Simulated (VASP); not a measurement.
# PIr16 (Ir(100)-p(2x2)-P, hollow site) in VASP: single point with PBE

Aim: the single point of PIr16 (Ir(100)-p(2x2)-P, hollow site) with PBE.

Everything below comes from runs of VASP 6.6.1. Logs are shortened: lines on timing, memory, paths and dates and some standing lists are left out, and cuts for length are marked.

## Step 1: The cell of the first run

The cell holds a slab with vacuum, 17 atoms: a = 5.431 Å, b = 5.431 Å, c = 24.406 Å, α = 90.00°, β = 90.00°, γ = 90.00°.

## Step 2: Single point, PBE

Input file INCAR:

```
PREC = Accurate ; ENCUT = 520
EDIFF = 1E-7 ; ISMEAR = -1
SIGMA = 0.05 ; LREAL = Auto
LASPH = T ; NELM = 80
ALGO = Normal ; ISIF = 2
LWAVE = F ; LCHARG = F
LDIPOL = T ; IDIPOL = 3
DIPOL = 0.5 0.5 0.477 ; GGA = PE
NBANDS = 88 ; KPAR = 4
```

Input file KPOINTS:

```
Automatic mesh
0
Gamma
  12 12 1
```

Input file POSCAR:

```
PIr16
1.0
    5.4305800795      0.0000000000      0.0000000000
    0.0000000000      5.4305800795      0.0000000000
    0.0000000000      0.0000000000     24.4062126230
Ir P
16 1
Direct
    0.2500000000      0.2500000000      0.3482719802
    0.2500000000      0.7500000000      0.3482719802
    0.7500000000      0.2500000000      0.3482719802
    0.7500000000      0.7500000000      0.3482719802
    0.0000000000      0.0000000000      0.4269404746
    0.0000000000      0.5000000000      0.4269404746
    0.5000000000      0.0000000000      0.4269404746
    0.5000000000      0.5000000000      0.4269404746
    0.2500000000      0.2500000000      0.5068010170
    0.2500000000      0.7500000000      0.5074948210
    0.7500000000      0.2500000000      0.5074948210
    0.7500000000      0.7500000000      0.5051041768
   -0.0033047456     -0.0033047456      0.5855884365
   -0.0033047456      0.5033047456      0.5855884365
    0.5033047456     -0.0033047456      0.5855884365
    0.5033047456      0.5033047456      0.5855884365
    0.2500000000      0.2500000000      0.6411855322
```

Potentials or basis: VASP PAW PBE potentials, release 64 (Ir, P).

The run is started by

```sh
$ cat potpaw_PBE.64/Ir/POTCAR potpaw_PBE.64/P/POTCAR > POTCAR
$ mpirun -np 4 vasp_std > vasp.out
```

OUTCAR:

```text
PREC = Accurate
   ENCUT = 520
   EDIFF = 1E-7
   ISMEAR = -1
   LREAL = Auto
   LASPH = T
   NELM = 80
   ISIF = 2
   GGA = PE

 ion  position               nearest neighbor table
   1  0.250  0.250  0.348-   2 2.72   3 2.72   2 2.72   3 2.72   7 2.72   8 2.72   5 2.72   6 2.72

   2  0.250  0.750  0.348-   1 2.72   4 2.72   1 2.72   4 2.72   7 2.72   8 2.72   5 2.72   6 2.72

   3  0.750  0.250  0.348-   1 2.72   4 2.72   4 2.72   1 2.72   7 2.72   8 2.72   5 2.72   6 2.72
[... 12 lines left out ...]
                             5 2.74   6 2.74   7 2.74   8 2.74
  10  0.250  0.750  0.507-  13 2.71  14 2.71  15 2.71  16 2.71   9 2.72   9 2.72  12 2.72  12 2.72
                             5 2.75   6 2.75   7 2.75   8 2.75
  11  0.750  0.250  0.507-  13 2.71  14 2.71  15 2.71  16 2.71   9 2.72   9 2.72  12 2.72  12 2.72
                             5 2.75   6 2.75   7 2.75   8 2.75
  12  0.750  0.750  0.505-   5 2.71   6 2.71   7 2.71   8 2.71  10 2.72  11 2.72  11 2.72  10 2.72
                            15 2.73  16 2.73  13 2.73  14 2.73
  13  0.997  0.997  0.586-  17 2.37  15 2.68  14 2.68  11 2.71  10 2.71  12 2.73   9 2.74  14 2.75
                            15 2.75
  14  0.997  0.503  0.586-  17 2.37  16 2.68  13 2.68  11 2.71  10 2.71  12 2.73   9 2.74  16 2.75
                            13 2.75
  15  0.503  0.997  0.586-  17 2.37  16 2.68  13 2.68  11 2.71  10 2.71  12 2.73   9 2.74  16 2.75
                            13 2.75
  16  0.503  0.503  0.586-  17 2.37  15 2.68  14 2.68  11 2.71  10 2.71  12 2.73   9 2.74  15 2.75
                            14 2.75
  17  0.250  0.250  0.641-  13 2.37  14 2.37  15 2.37  16 2.37

  LATTYP: Found a simple tetragonal cell.
 ALAT       =     5.4305800795
 C/A-ratio  =     4.4942183461

  Lattice vectors:

 A1 = (   5.4305800795,   0.0000000000,   0.0000000000)
 A2 = (   0.0000000000,   5.4305800795,   0.0000000000)
 A3 = (   0.0000000000,   0.0000000000,  24.4062126230)

Analysis of symmetry for initial positions (statically):
=====================================================================
 Subroutine PRICEL returns:
 Original cell was already a primitive cell.

 Routine SETGRP: Setting up the symmetry group for a
 simple tetragonal supercell.

 Subroutine GETGRP returns: Found  8 space group operations
 (whereof  2 operations were pure point group operations)
 out of a pool of 16 trial point group operations.

The static configuration has the point symmetry C_1h.
 The point group associated with its full space group is C_4v.

Analysis of symmetry for dynamics (positions and initial velocities):
=====================================================================
 Subroutine PRICEL returns:
 Original cell was already a primitive cell.

 Routine SETGRP: Setting up the symmetry group for a
 simple tetragonal supercell.

[... 153 lines left out ...]
   IMIX   =      4    mixing-type and parameters
     AMIX     =   0.40;   BMIX     =  1.00
     AMIX_MAG =   1.60;   BMIX_MAG =  1.00
  volume/ion in A,a.u.               =      42.34       285.72
  Fermi-wavevector in a.u.,A,eV,Ry     =   0.968440  1.830086 12.760574  0.937876
  Thomas-Fermi vector in A             =   2.098409
   LORBIT       =      0    0 simple, 1 ext, 2 COOP (PROOUT), +10 PAW based schemes
   GGA     = PE    functional components
   LHFCALC =     F    Hartree Fock is set to
   AEXX    =    0.0000 exact exchange contribution
   IVDW    =     0    specifies the selected vdW correction
   LEPSILON=     F    determine dielectric tensor
   LRPA    =     F    only Hartree local field effects (RPA)
 non-spin polarized calculation
  energy-cutoff  :      520.00
  volume of cell :      719.77
 maximum number of plane-waves:     19439
   NGX = 21   NGY = 21   NGZ = 91

 dipolmoment           0.000000      0.000000      0.008721 electrons x Angstroem

 number of electron     148.9999985 magnetization

 dipolmoment           0.000000      0.000000     -0.027206 electrons x Angstroem

 Free energy of the ion-electron system (eV)
  ---------------------------------------------------
  ext. energy  EPLUGINS =         0.00000000
  ---------------------------------------------------
  free energy    TOTEN  =      -139.21578989 eV

  energy without entropy =     -139.04749661  energy(sigma->0) =     -139.13164325

 E-fermi :  -0.2346     XC(G=0):  -5.4758

 val. band max:       -0.2413187352   @ k =   0.4167   0.3333   0.0000
 cond. band min:      -0.2286202934   @ k =   0.2500   0.1667   0.0000
 fundamental gap:      0.0126984418
 Fermi energy:        -0.2346282247

 k-point     1 :       0.0000    0.0000    0.0000
  band No.  band energies     occupation
      1     -11.8806      2.00000
      2     -10.2117      2.00000
      3      -8.3294      2.00000
      4      -7.6893      2.00000
      5      -7.6893      2.00000
      6      -7.6655      2.00000
[... 2125 lines left out ...]
     85       0.5797      0.00000
     86       0.5993      0.00000

 [... further k-points ...]

 [bands above 86 left out]

------------------------ aborting loop because EDIFF is reached ----------------------------------------

 vacuum level on the upper side and lower side of the slab       (xc-potential included)        -0.160         0.003

  FORCE on cell =-STRESS in cart. coord.  units (eV):
  Direction    XX          YY          ZZ          XY          YZ          ZX
  --------------------------------------------------------------------------------------
  -------------------------------------------------------------------------------------
  Total       -6.5762280     -6.5762280     -4.7038054      0.0000000      0.0000000      0.0000000
  in kB      -14.6384337    -14.6384337    -10.4704921      0.0000000      0.0000000      0.0000000
  external PRESSURE =     -13.2491198 kB  Pullay stress =       0.0000000 kB

 VOLUME and BASIS-vectors are now :
 -----------------------------------------------------------------------------
  energy-cutoff  :      520.00
  volume of cell :      719.77
      direct lattice vectors                 reciprocal lattice vectors
     5.430580080  0.000000000  0.000000000     0.184142391  0.000000000  0.000000000
     0.000000000  5.430580080  0.000000000     0.000000000  0.184142391  0.000000000
     0.000000000  0.000000000 24.406212623     0.000000000  0.000000000  0.040973174

 POSITION                                       TOTAL-FORCE (eV/Angst)
 -----------------------------------------------------------------------------------
      1.35765      1.35765      8.50000        -0.000000      0.000000      0.550833
      1.35765      4.07294      8.50000        -0.000000      0.000000      0.563079
      4.07294      1.35765      8.50000        -0.000000      0.000000      0.563079
      4.07294      4.07294      8.50000        -0.000000      0.000000      0.634163
      0.00000      0.00000     10.42000         0.090128      0.090128     -0.570085
      0.00000      2.71529     10.42000         0.090128     -0.090128     -0.570085
[... 9 lines left out ...]
      2.73324      2.73324     14.29200         0.007941      0.007941     -0.035759
      1.35765      1.35765     15.64891        -0.000000      0.000000      0.057796
 -----------------------------------------------------------------------------------
    total drift:                                0.000000      0.000000     -0.003663

  FREE ENERGIE OF THE ION-ELECTRON SYSTEM (eV)
  ---------------------------------------------------
  free  energy   TOTEN  =      -139.2157898942 eV

  energy  without entropy=     -139.0474966116  energy(sigma->0) =     -139.13164325

 vacuum level on the upper side and lower side of the slab         5.063         5.229
```

OSZICAR:

```text
N       E                     dE             d eps       ncg     rms          rms(c)
DAV:   1     0.145960318727E+04    0.14596E+04   -0.59040E+04  4928   0.143E+03
DAV:   2     0.378978512603E+02   -0.14217E+04   -0.13340E+04  4952   0.436E+02
DAV:   3    -0.133394405475E+03   -0.17129E+03   -0.16034E+03  6488   0.132E+02
[... 35 lines left out ...]
DAV:  39    -0.139215789121E+03   -0.36907E-06   -0.12569E-08  2872   0.663E-04    0.607E-04
DAV:  40    -0.139215789526E+03   -0.40449E-06   -0.17438E-08  3008   0.406E-04    0.287E-04
DAV:  41    -0.139215789699E+03   -0.17300E-06   -0.58070E-09  2792   0.344E-04    0.325E-04
DAV:  42    -0.139215789801E+03   -0.10190E-06   -0.31098E-09  2800   0.163E-04    0.229E-04
DAV:  43    -0.139215789894E+03   -0.93334E-07   -0.23816E-09  2760   0.179E-04
   1 F= -.13921579E+03 E0= -.13913164E+03  d E =-.168293E+00
```

stdout:

```text
POSCAR found type information on POSCAR IrP
 POSCAR found :  2 types and      17 ions
 scaLAPACK will be used
 LDA part: xc-table for (Slater+PW92), standard interpolation
 POSCAR, INCAR and KPOINTS ok, starting setup
 FFT: planning ... GRIDC
 FFT: planning ... GRID_SOFT
 FFT: planning ... GRID
 WAVECAR not read
 entering main loop
```

It took 76 min on 4 MPI ranks of AMD EPYC 7R13 (Zen 3), shared host; peak memory 1.4 GiB.

What came out:

| Property | Result |
| --- | --- |
| Free energy | -139.2158 eV |
| Largest force | 0.634 eV/Å |

Forces in eV/Å, atoms in the order of the input:
```
Ir   0.000  0.000  0.551
Ir   0.000  0.000  0.563
Ir   0.000  0.000  0.563
Ir   0.000  0.000  0.634
Ir   0.090  0.090 -0.570
Ir   0.090 -0.090 -0.570
Ir  -0.090  0.090 -0.570
Ir  -0.090 -0.090 -0.570
Ir   0.000  0.000  0.064
Ir   0.000  0.000  0.027
Ir   0.000  0.000  0.027
Ir   0.000  0.000 -0.063
Ir  -0.008 -0.008 -0.036
Ir  -0.008  0.008 -0.036
Ir   0.008 -0.008 -0.036
Ir   0.008  0.008 -0.036
P    0.000  0.000  0.058
```

Levels at points of the mesh, in eV from the Fermi level:
```csv
k point,band 71,band 72,band 73,band 74,band 75,band 76,band 77,band 78
"(0.00, 0.00, 0.00)",0.35,0.39,0.48,0.53,0.55,0.55,0.66,0.71
"(0.50, 0.00, 0.00)",-0.42,-0.36,-0.15,-0.04,0.04,0.07,0.09,0.16
"(0.50, 0.50, 0.00)",-1.26,-1.22,-1.12,-0.97,-0.97,-0.43,-0.39,-0.39
```

Caveat: spin-orbit coupling is left out, which moves the levels of the heavy elements.
